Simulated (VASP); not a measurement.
# CdCl₂: screened Coulomb integrals of an active space by constrained RPA, by functional

CdCl₂, molecule in box, 3 atoms in the cell.

| Functional | Screened Coulomb integral, mean over all pairs of target states (eV) | Bare Coulomb integral, mean over all pairs (eV) | Time (s) |
|---|---|---|---|
| PBE | 6.10 | 7.47 | 142 |
| LDA | 6.14 | 7.53 | 108 |
| r2SCAN | 6.23 | 7.49 | 311 |
| PBE0 | 6.17 | 7.31 | 331 |

Limits: bands 12 and 13 have equal energies, and equal levels are mixed arbitrarily, so single integrals with them aren't fixed.

## Input of the first row

INCAR.step1:
```
ENCUT    = 350            # plane-wave cutoff, eV
PREC     = Accurate       # precision mode
ISMEAR   = -1             # smearing method
SIGMA    = 0.02           # smearing width, eV
LASPH    = True           # aspherical terms in the spheres
EDIFF    = 1E-7           # SCF threshold, eV
GGA      = PE             # functional
ALGO     = Normal         # electronic algorithm
NELM     = 150            # most SCF steps
LWAVE    = True           # write WAVECAR
LCHARG   = False          # write CHGCAR
```

INCAR.step2, as INCAR.step1 but for:
```
- NELM = 150
+ NELM = 40
+ NELMIN = 12
+ NBANDS = 478
+ LOPTICS = True
```

INCAR.step3:
```
ENCUT    = 350            # plane-wave cutoff, eV
PREC     = Accurate       # precision mode
ISMEAR   = -1             # smearing method
SIGMA    = 0.02           # smearing width, eV
LASPH    = True           # aspherical terms in the spheres
GGA      = PE             # functional
ALGO     = CRPA           # electronic algorithm
NBANDS   = 480            # bands
ENCUTGW  = 80             # cutoff of the response function
PRECFOCK = Fast         
LOCALIZED_BASIS= BLOCH        
LWAVE    = False          # write WAVECAR
LCHARG   = False          # write CHGCAR
NCRPA_BANDS= 12 13 14     
NTARGET_STATES= 12 13 14      
```

KPOINTS:
```
k-points
0
Gamma
  1 1 1
```

POSCAR:
```
CdCl2
1.0
   12.0600000000      0.0000000000      0.0000000000
    0.0000000000     11.7000000000      0.0000000000
    0.0000000000      0.0000000000     10.9600000000
Cl Cd
2 1
Direct
    0.6269859100      0.6154487200      0.5892244500
    0.3730140900      0.3845512800      0.4107755500
    0.4999792700      0.5000299200      0.4999908800
```

Commands (each step's output is kept before the next begins):
```
cat potpaw_PBE.64/Cl_GW/POTCAR potpaw_PBE.64/Cd_GW/POTCAR > POTCAR
cp INCAR.step1 INCAR
mpirun -np 8 vasp_std > vasp.out
cp INCAR.step2 INCAR
mpirun -np 8 vasp_std > vasp.out
cp INCAR.step3 INCAR
mpirun -np 8 vasp_std > vasp.out
```

Changes of the last row against the first:
```
(all steps)
+ LHFCALC = True
+ AEXX = 0.25
```

VASP 6.6.1 took 142 s on 8 cores (Intel Xeon Platinum 8488C (Sapphire Rapids)), a shared host.
